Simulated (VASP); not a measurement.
Calculation: optB88-vdW, VASP's PBE PAW potentials (set 64) (plane waves; VASP).

VASP ran on this input.

File POSCAR:
```
PbO
1
    3.9897209467     0.0000000000     0.0000000000
    0.0000000000     3.9897209467     0.0000000000
    0.0000000000    -0.0000000000     5.0319030167
Pb O
2 2
Direct
  0.5000000000   0.0000000000   0.7642971502
  0.0000000000   0.5000000000   0.2357028498
  0.5000000000   0.5000000000   1.0000000000
  0.0000000000   0.0000000000   0.0000000000
```

**KPOINTS**
```
Automatic mesh
0
Gamma
5 5 4
0 0 0
```

### INCAR
```
SYSTEM  =  PbO
PREC  =  Accurate; ENCUT  =  520; LREAL  =  .False.
LASPH  =  .True.
EDIFF  =  1E-6; NELM  =  100; ALGO  =  Normal
LMAXMIX  =  4
ISMEAR  =  0; SIGMA  =  0.05
GGA  =  BO; LUSE_VDW  =  .True.; AGGAC  =  0.0
PARAM1  =  0.1833333333; PARAM2  =  0.22
IBRION  =  2; NSW  =  60; ISIF  =  3
EDIFFG  =  -0.02
LWAVE  =  .False.; LCHARG  =  .False.
```

POTCAR, in this order: Pb_d O (PBE.64 set). Program: vasp_std.

What VASP printed:

OSZICAR:
```
       N       E                     dE             d eps       ncg     rms          rms(c)
DAV:   1     0.462519442392E+03    0.46252E+03   -0.20202E+04   864   0.197E+03
DAV:   2     0.404274900111E+02   -0.42209E+03   -0.41440E+03   960   0.493E+02
DAV:   3    -0.153464035790E+02   -0.55774E+02   -0.54797E+02  1120   0.193E+02
DAV:   4    -0.170993774088E+02   -0.17530E+01   -0.17522E+01   984   0.394E+01
DAV:   5    -0.171594093543E+02   -0.60032E-01   -0.60024E-01  1200   0.690E+00    0.131E+01
DAV:   6    -0.122509583550E+02    0.49085E+01   -0.39592E+01  1392   0.481E+01    0.557E+00
DAV:   7    -0.120550921210E+02    0.19587E+00   -0.37012E+00  1104   0.146E+01    0.255E+00
DAV:   8    -0.120555773730E+02   -0.48525E-03   -0.90682E-01  1240   0.696E+00    0.123E+00
DAV:   9    -0.120236250813E+02    0.31952E-01   -0.19782E-01  1360   0.377E+00    0.256E-01
DAV:  10    -0.120255607724E+02   -0.19357E-02   -0.17350E-02  1096   0.899E-01    0.119E-01
DAV:  11    -0.120252838773E+02    0.27690E-03   -0.42189E-03  1448   0.549E-01    0.620E-02
DAV:  12    -0.120252722169E+02    0.11660E-04   -0.31354E-04  1080   0.178E-01    0.504E-02
DAV:  13    -0.120252430481E+02    0.29169E-04   -0.16365E-04  1448   0.101E-01    0.116E-02
DAV:  14    -0.120252424001E+02    0.64806E-06   -0.17544E-05  1104   0.324E-02    0.394E-03
DAV:  15    -0.120252417767E+02    0.62331E-06   -0.24274E-06   696   0.210E-02
   1 F= -.12025242E+02 E0= -.12025242E+02  d E =-.120252E+02
       N       E                     dE             d eps       ncg     rms          rms(c)
DAV:   1    -0.130910103978E+02   -0.10658E+01   -0.42071E+01  1040   0.107E+02    0.649E+00
DAV:   2    -0.121846443914E+02    0.90637E+00   -0.51749E+00  1080   0.229E+01    0.204E+00
DAV:   3    -0.120487239782E+02    0.13592E+00   -0.63997E-01  1176   0.140E+01    0.927E-01
DAV:   4    -0.120280271341E+02    0.20697E-01   -0.15851E-01  1240   0.588E+00    0.229E-01
DAV:   5    -0.120281663408E+02   -0.13921E-03   -0.11421E-02  1296   0.109E+00    0.104E-01
DAV:   6    -0.120281240566E+02    0.42284E-04   -0.15462E-03  1280   0.552E-01    0.262E-02
DAV:   7    -0.120281260505E+02   -0.19939E-05   -0.19062E-04  1144   0.129E-01    0.161E-02
DAV:   8    -0.120281224991E+02    0.35514E-05   -0.34049E-05  1264   0.101E-01    0.289E-03
DAV:   9    -0.120281230087E+02   -0.50960E-06   -0.46911E-06   976   0.161E-02
   2 F= -.12028123E+02 E0= -.12028123E+02  d E =-.288123E-02
       N       E                     dE             d eps       ncg     rms          rms(c)
DAV:   1    -0.123066299712E+02   -0.27851E+00   -0.92745E+00  1040   0.467E+01    0.326E+00
DAV:   2    -0.120845909218E+02    0.22204E+00   -0.13571E+00  1272   0.113E+01    0.988E-01
DAV:   3    -0.120526068276E+02    0.31984E-01   -0.14191E-01  1200   0.612E+00    0.438E-01
DAV:   4    -0.120484479265E+02    0.41589E-02   -0.33576E-02  1152   0.261E+00    0.109E-01
DAV:   5    -0.120485948502E+02   -0.14692E-03   -0.30815E-03  1312   0.557E-01    0.507E-02
DAV:   6    -0.120486122873E+02   -0.17437E-04   -0.44934E-04  1392   0.299E-01    0.182E-02
DAV:   7    -0.120486251606E+02   -0.12873E-04   -0.49766E-05   960   0.585E-02    0.554E-03
DAV:   8    -0.120486253156E+02   -0.15499E-06   -0.38330E-06   896   0.324E-02
   3 F= -.12048625E+02 E0= -.12048625E+02  d E =-.233835E-01
       N       E                     dE             d eps       ncg     rms          rms(c)
DAV:   1    -0.120536295498E+02   -0.50044E-02   -0.37914E-01  1312   0.597E+00    0.381E-01
DAV:   2    -0.120507486714E+02    0.28809E-02   -0.10273E-02  1328   0.140E+00    0.167E-01
DAV:   3    -0.120499607144E+02    0.78796E-03   -0.20913E-03  1304   0.822E-01    0.740E-02
DAV:   4    -0.120498628267E+02    0.97888E-04   -0.56347E-04  1224   0.224E-01    0.226E-02
DAV:   5    -0.120498516935E+02    0.11133E-04   -0.68846E-05  1144   0.115E-01    0.650E-03
DAV:   6    -0.120498511883E+02    0.50524E-06   -0.91921E-06  1208   0.401E-02
   4 F= -.12049851E+02 E0= -.12049851E+02  d E =-.122587E-02
       N       E                     dE             d eps       ncg     rms          rms(c)
DAV:   1    -0.120571740688E+02   -0.73224E-02   -0.67670E-01  1312   0.798E+00    0.508E-01
DAV:   2    -0.120520143559E+02    0.51597E-02   -0.17932E-02  1328   0.185E+00    0.223E-01
DAV:   3    -0.120506091370E+02    0.14052E-02   -0.37208E-03  1304   0.110E+00    0.985E-02
DAV:   4    -0.120504366427E+02    0.17249E-03   -0.10030E-03  1224   0.299E-01    0.301E-02
DAV:   5    -0.120504182664E+02    0.18376E-04   -0.12060E-04  1112   0.151E-01    0.846E-03
DAV:   6    -0.120504175785E+02    0.68788E-06   -0.16064E-05  1296   0.526E-02    0.369E-03
DAV:   7    -0.120504176168E+02   -0.38294E-07   -0.12761E-06   568   0.106E-02
   5 F= -.12050418E+02 E0= -.12050418E+02  d E =-.179230E-02
```

**OUTCAR**
```
------------------------ aborting loop because EDIFF is reached ----------------------------------------
  FORCE on cell =-STRESS in cart. coord.  units (eV):
  Direction    XX          YY          ZZ          XY          YZ          ZX
  --------------------------------------------------------------------------------------
  Total       -0.0044457     -0.0044457     -0.0099772      0.0000000      0.0000000      0.0000000
  in kB       -0.0861227     -0.0861227     -0.1932811      0.0000000      0.0000000      0.0000000
  external PRESSURE =      -0.1218422 kB  Pullay stress =       0.0000000 kB
  volume of cell :       82.70
      direct lattice vectors                 reciprocal lattice vectors
     4.048201916  0.000000000  0.000000000     0.247023252  0.000000000  0.000000000
     0.000000000  4.048201916  0.000000000     0.000000000  0.247023252  0.000000000
     0.000000000 -0.000000000  5.046674196     0.000000000  0.000000000  0.198150299
 POSITION                                       TOTAL-FORCE (eV/Angst)
 -----------------------------------------------------------------------------------
      2.02410     -0.00000      3.85546        -0.000000      0.000000     -0.003169
      0.00000      2.02410      1.19122        -0.000000     -0.000000      0.003169
      2.02410      2.02410      0.00000         0.000000     -0.000000      0.000000
      0.00000      0.00000      0.00000         0.000000      0.000000      0.000000
 -----------------------------------------------------------------------------------
    total drift:                                0.000000      0.000000     -0.000000
  FREE ENERGIE OF THE ION-ELECTRON SYSTEM (eV)
  ---------------------------------------------------
  free  energy   TOTEN  =       -12.0504176168 eV

  energy  without entropy=      -12.0504176168  energy(sigma->0) =      -12.05041762

 reached required accuracy - stopping structural energy minimisation
```
(Selected blocks of OUTCAR.)

**CONTCAR**
```
PbO
   1.00000000000000
     4.0482019158752713    0.0000000000000000    0.0000000000000000
     0.0000000000000000    4.0482019158752713    0.0000000000000000
     0.0000000000000000   -0.0000000000000000    5.0466741956105494
  Pb              O
     2     2
Direct
     0.5000000000000000    0.0000000000000000    0.7639598802723154
     0.0000000000000000    0.5000000000000000    0.2360401197276845
     0.5000000000000000    0.5000000000000000    0.0000000000000000
     0.0000000000000000    0.0000000000000000    0.0000000000000000
```

File OUTCAR:
```
 val. band max:        4.3789432819   @ k =   0.0000   0.0000   0.0000

 cond. band min:       6.2099760450   @ k =   0.4000   0.4000   0.0000


 Fermi energy:         4.6023961979

 k-point     1 :       0.0000    0.0000    0.0000
  band No.  band energies     occupation
      1     -13.4430      2.00000
      2     -13.0538      2.00000
      3     -11.4522      2.00000
      4     -11.4522      2.00000
      5     -11.4044      2.00000
      6     -11.3689      2.00000
      7     -11.3154      2.00000
      8     -11.2561      2.00000
      9     -11.2561      2.00000
     10     -11.2541      2.00000
     11     -11.2247      2.00000
     12      -9.9071      2.00000
     13      -2.5445      2.00000
     14      -2.1625      2.00000
     15       0.4973      2.00000
     16       0.4973      2.00000
     17       2.9461      2.00000
     18       2.9621      2.00000
     19       2.9621      2.00000
     20       4.3789      2.00000
     21       6.7521      0.00000
     22       9.8408      0.00000
     23       9.9402      0.00000
     24       9.9402      0.00000

 k-point     2 :       0.2000    0.0000    0.0000
  band No.  band energies     occupation
      1     -13.3769      2.00000
      2     -13.0708      2.00000
      3     -11.4360      2.00000
      4     -11.4309      2.00000
      5     -11.3807      2.00000
      6     -11.3496      2.00000
      7     -11.3254      2.00000
      8     -11.2750      2.00000
      9     -11.2638      2.00000
     10     -11.2390      2.00000
     11     -11.1410      2.00000
     12     -10.0161      2.00000
     13      -2.6943      2.00000
     14      -2.1911      2.00000
     15       0.6485      2.00000
     16       0.7225      2.00000
     17       2.3482      2.00000
     18       2.7141      2.00000
     19       2.8365      2.00000
     20       4.3416      2.00000
     21       7.6217      0.00000
     22       8.3138      0.00000
     23      10.0212      0.00000
     24      10.1334      0.00000
...
```

Energy and stress use the plane-wave basis of the starting cell. Unless said otherwise, spin-orbit coupling is left out, though it shifts the bands of the heavy elements here.

The compound is PbO in the litharge structure. This run relaxes it. Symmetry was kept, so distortions that lower it aren't found. The band edges are those on the 5×5×4 mesh, which misses the zone corner M (½, ½, 0), where the conduction band has its minimum, so the gap read from them is too wide.
